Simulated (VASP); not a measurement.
OSZICAR of a VASP run on Al32NO47:

File OSZICAR:
```
...
RMM:  25    -0.608484171273E+03   -0.49237E-04   -0.95565E-05   825   0.225E-02    0.338E-02
RMM:  26    -0.608484167495E+03    0.37776E-05   -0.13140E-05   544   0.726E-03
   1 F= -.60848417E+03 E0= -.60846306E+03  d E =-.608484E+03  mag=     1.0000
       N       E                     dE             d eps       ncg     rms          rms(c)
DAV:   1    -0.609034103507E+03   -0.54993E+00   -0.13943E+02   968   0.291E+01    0.438E+00
RMM:   2    -0.609477301013E+03   -0.44320E+00   -0.48055E+00   924   0.464E+00    0.513E+00
RMM:   3    -0.609104205985E+03    0.37310E+00   -0.52329E-01   924   0.156E+00    0.177E+00
RMM:   4    -0.609119928836E+03   -0.15723E-01   -0.86169E-02   924   0.591E-01    0.118E+00
RMM:   5    -0.609116346716E+03    0.35821E-02   -0.51794E-02   925   0.435E-01    0.524E-01
RMM:   6    -0.609115607120E+03    0.73960E-03   -0.25150E-02   925   0.301E-01    0.225E-01
RMM:   7    -0.609115961351E+03   -0.35423E-03   -0.30722E-03   924   0.115E-01    0.103E-01
RMM:   8    -0.609116022264E+03   -0.60913E-04   -0.88942E-04   927   0.573E-02    0.524E-02
RMM:   9    -0.609116035380E+03   -0.13116E-04   -0.19124E-04   868   0.266E-02    0.300E-02
RMM:  10    -0.609116040656E+03   -0.52763E-05   -0.47593E-05   692   0.130E-02
   2 F= -.60911604E+03 E0= -.60910652E+03  d E =-.631873E+00  mag=     1.0000
       N       E                     dE             d eps       ncg     rms          rms(c)
DAV:   1    -0.609116676842E+03   -0.64146E-03   -0.16369E-01  1072   0.100E+00    0.123E-01
RMM:   2    -0.609116907039E+03   -0.23020E-03   -0.46788E-03   924   0.154E-01    0.739E-02
RMM:   3    -0.609116909077E+03   -0.20379E-05   -0.34077E-04   924   0.450E-02    0.328E-02
RMM:   4    -0.609116888368E+03    0.20709E-04   -0.82396E-05   851   0.187E-02    0.192E-02
RMM:   5    -0.609116882115E+03    0.62532E-05   -0.30870E-05   609   0.111E-02
   3 F= -.60911688E+03 E0= -.60910711E+03  d E =-.632715E+00  mag=     1.0000
       N       E                     dE             d eps       ncg     rms          rms(c)
DAV:   1    -0.609187843653E+03   -0.70955E-01   -0.31979E+01   968   0.140E+01    0.131E+00
RMM:   2    -0.609244365765E+03   -0.56522E-01   -0.77094E-01   924   0.200E+00    0.850E-01
RMM:   3    -0.609243256705E+03    0.11091E-02   -0.55108E-02   924   0.574E-01    0.431E-01
RMM:   4    -0.609240566968E+03    0.26897E-02   -0.12674E-02   924   0.238E-01    0.243E-01
RMM:   5    -0.609239817701E+03    0.74927E-03   -0.41486E-03   924   0.137E-01    0.130E-01
RMM:   6    -0.609239734253E+03    0.83448E-04   -0.92288E-04   925   0.632E-02    0.544E-02
RMM:   7    -0.609239767840E+03   -0.33587E-04   -0.23157E-04   935   0.295E-02    0.313E-02
RMM:   8    -0.609239776320E+03   -0.84798E-05   -0.46440E-05   680   0.139E-02
   4 F= -.60923978E+03 E0= -.60923170E+03  d E =-.122894E+00  mag=     1.0000
       N       E                     dE             d eps       ncg     rms          rms(c)
DAV:   1    -0.609240445864E+03   -0.67802E-03   -0.47965E-01  1080   0.171E+00    0.150E-01
RMM:   2    -0.609241311048E+03   -0.86518E-03   -0.11238E-02   924   0.243E-01    0.866E-02
RMM:   3    -0.609241320280E+03   -0.92316E-05   -0.78486E-04   924   0.687E-02    0.492E-02
RMM:   4    -0.609241282624E+03    0.37656E-04   -0.18576E-04   911   0.292E-02    0.265E-02
RMM:   5    -0.609241276298E+03    0.63264E-05   -0.56643E-05   831   0.161E-02
   5 F= -.60924128E+03 E0= -.60923330E+03  d E =-.124394E+00  mag=     1.0000
       N       E                     dE             d eps       ncg     rms          rms(c)
DAV:   1    -0.609253951119E+03   -0.12668E-01   -0.18238E+01   924   0.104E+01    0.877E-01
RMM:   2    -0.609285988923E+03   -0.32038E-01   -0.37214E-01   924   0.139E+00    0.484E-01
RMM:   3    -0.609286590195E+03   -0.60127E-03   -0.27795E-02   924   0.402E-01    0.265E-01
RMM:   4    -0.609285471498E+03    0.11187E-02   -0.59387E-03   924   0.160E-01    0.149E-01
RMM:   5    -0.609285190301E+03    0.28120E-03   -0.18506E-03   925   0.898E-02    0.851E-02
RMM:   6    -0.609285183527E+03    0.67745E-05   -0.43105E-04   927   0.428E-02    0.359E-02
RMM:   7    -0.609285198209E+03   -0.14682E-04   -0.95319E-05   809   0.185E-02    0.223E-02
RMM:   8    -0.609285201906E+03   -0.36973E-05   -0.19442E-05   579   0.879E-03
   6 F= -.60928520E+03 E0= -.60927637E+03  d E =-.439256E-01  mag=     1.0000
       N       E                     dE             d eps       ncg     rms          rms(c)
DAV:   1    -0.609285101773E+03    0.96435E-04   -0.10883E+00  1032   0.255E+00    0.208E-01
RMM:   2    -0.609286991381E+03   -0.18896E-02   -0.21758E-02   924   0.338E-01    0.110E-01
RMM:   3    -0.609287042460E+03   -0.51079E-04   -0.16186E-03   924   0.973E-02    0.617E-02
RMM:   4    -0.609286977490E+03    0.64970E-04   -0.35527E-04   924   0.393E-02    0.331E-02
RMM:   5    -0.609286965519E+03    0.11971E-04   -0.99736E-05   872   0.211E-02    0.187E-02
RMM:   6    -0.609286966350E+03   -0.83181E-06   -0.22849E-05   581   0.965E-03
   7 F= -.60928697E+03 E0= -.60927790E+03  d E =-.456901E-01  mag=     1.0000
       N       E                     dE             d eps       ncg     rms          rms(c)
DAV:   1    -0.609290279088E+03   -0.33136E-02   -0.79973E+00   924   0.683E+00    0.615E-01
RMM:   2    -0.609305038530E+03   -0.14759E-01   -0.15978E-01   924   0.900E-01    0.327E-01
RMM:   3    -0.609305615373E+03   -0.57684E-03   -0.12290E-02   924   0.263E-01    0.175E-01
RMM:   4    -0.609305203457E+03    0.41192E-03   -0.25709E-03   925   0.102E-01    0.994E-02
RMM:   5    -0.609305077260E+03    0.12620E-03   -0.79309E-04   924   0.579E-02    0.563E-02
RMM:   6    -0.609305081084E+03   -0.38239E-05   -0.19551E-04   916   0.284E-02    0.231E-02
RMM:   7    -0.609305087838E+03   -0.67539E-05   -0.39714E-05   655   0.117E-02
   8 F= -.60930509E+03 E0= -.60929581E+03  d E =-.181215E-01  mag=     1.0000
       N       E                     dE             d eps       ncg     rms          rms(c)
DAV:   1    -0.609304701148E+03    0.37994E-03   -0.89397E-01   984   0.228E+00    0.203E-01
RMM:   2    -0.609306349261E+03   -0.16481E-02   -0.17676E-02   924   0.301E-01    0.107E-01
RMM:   3    -0.609306424052E+03   -0.74791E-04   -0.13667E-03   924   0.878E-02    0.576E-02
RMM:   4    -0.609306379113E+03    0.44939E-04   -0.28994E-04   925   0.345E-02    0.318E-02
RMM:   5    -0.609306367313E+03    0.11800E-04   -0.87796E-05   851   0.194E-02    0.178E-02
RMM:   6    -0.609306368254E+03   -0.94066E-06   -0.20378E-05   572   0.909E-03
   9 F= -.60930637E+03 E0= -.60929698E+03  d E =-.194019E-01  mag=     1.0000
       N       E                     dE             d eps       ncg     rms          rms(c)
DAV:   1    -0.609306284399E+03    0.82914E-04   -0.44795E+00   924   0.512E+00    0.428E-01
RMM:   2    -0.609314822375E+03   -0.85380E-02   -0.87753E-02   924   0.673E-01    0.239E-01
RMM:   3    -0.609315152264E+03   -0.32989E-03   -0.67439E-03   924   0.195E-01    0.130E-01
RMM:   4    -0.609314938273E+03    0.21399E-03   -0.14353E-03   924   0.777E-02    0.715E-02
RMM:   5    -0.609314875567E+03    0.62706E-04   -0.44625E-04   924   0.442E-02    0.393E-02
RMM:   6    -0.609314880070E+03   -0.45026E-05   -0.11534E-04   850   0.213E-02    0.179E-02
RMM:   7    -0.609314883983E+03   -0.39136E-05   -0.25121E-05   598   0.914E-03
  10 F= -.60931488E+03 E0= -.60930570E+03  d E =-.851573E-02  mag=     1.0000
       N       E                     dE             d eps       ncg     rms          rms(c)
DAV:   1    -0.609314870539E+03    0.95307E-05   -0.62525E-02  1080   0.605E-01    0.495E-02
RMM:   2    -0.609314993771E+03   -0.12323E-03   -0.12264E-03   924   0.799E-02    0.268E-02
RMM:   3    -0.609314999287E+03   -0.55155E-05   -0.95171E-05   881   0.232E-02    0.155E-02
RMM:   4    -0.609314996773E+03    0.25138E-05   -0.20733E-05   573   0.942E-03
  11 F= -.60931500E+03 E0= -.60930582E+03  d E =-.862852E-02  mag=     1.0000
       N       E                     dE             d eps       ncg     rms          rms(c)
DAV:   1    -0.609315050482E+03   -0.51195E-04   -0.15954E+00   938   0.312E+00    0.223E-01
RMM:   2    -0.609317981664E+03   -0.29312E-02   -0.32540E-02   924   0.420E-01    0.113E-01
RMM:   3    -0.609318026672E+03   -0.45008E-04   -0.23034E-03   924   0.118E-01    0.709E-02
RMM:   4    -0.609317937772E+03    0.88900E-04   -0.50076E-04   924   0.472E-02    0.384E-02
RMM:   5    -0.609317920962E+03    0.16810E-04   -0.15667E-04   924   0.264E-02    0.195E-02
RMM:   6    -0.609317922105E+03   -0.11430E-05   -0.34668E-05   650   0.117E-02
  12 F= -.60931792E+03 E0= -.60930883E+03  d E =-.292533E-02  mag=     1.0000
       N       E                     dE             d eps       ncg     rms          rms(c)
DAV:   1    -0.609317918228E+03    0.27340E-05   -0.89658E-03  1080   0.234E-01    0.182E-02
RMM:   2    -0.609317936508E+03   -0.18280E-04   -0.19543E-04   922   0.325E-02    0.109E-02
RMM:   3    -0.609317937102E+03   -0.59370E-06   -0.14752E-05   550   0.923E-03    0.672E-03
RMM:   4    -0.609317936700E+03    0.40126E-06   -0.28120E-06   534   0.359E-03
  13 F= -.60931794E+03 E0= -.60930885E+03  d E =-.293993E-02  mag=     1.0000
       N       E                     dE             d eps       ncg     rms          rms(c)
DAV:   1    -0.609317641184E+03    0.29592E-03   -0.76073E-01   938   0.217E+00    0.140E-01
RMM:   2    -0.609319010284E+03   -0.13691E-02   -0.15615E-02   924   0.293E-01    0.659E-02
RMM:   3    -0.609319012649E+03   -0.23651E-05   -0.10588E-03   924   0.815E-02    0.439E-02
RMM:   4    -0.609318969950E+03    0.42699E-04   -0.24765E-04   924   0.339E-02    0.214E-02
RMM:   5    -0.609318969547E+03    0.40301E-06   -0.51937E-05   782   0.160E-02
  14 F= -.60931897E+03 E0= -.60930984E+03  d E =-.103285E-02  mag=     1.0000
```

Question: Which electronic solver shows in the log?

Answer: Both blocked Davidson (DAV) and RMM-DIIS (RMM): each new ionic step opens with a Davidson step and goes on with RMM-DIIS. The INCAR had ALGO = Fast.

Question: How was spin treated?

Answer: Collinear spin (ISPIN = 2): the summary line carries one mag value, 1.00 μB in the cell.

Question: Can the final energy be trusted as converged?

Answer: The run converged. It stopped with EDIFF = 1E-5, NELM = 100, NSW = 60 and EDIFFG = -0.03 after 14 ionic steps (PBE GGA, plane waves, VASP's PBE PAW potentials (set 64)).  The cell is charged, with a uniform compensating background. The supercell is sampled at Γ alone, which is coarse: total energies, pressure and levels can be off, energies of defects by several tenths of an eV.

The cell is a supercell with a defect, built from Al2O3 (corundum): N_O, charge +2. The total moment is imposed (NUPDOWN), so this need not be the lowest spin state.
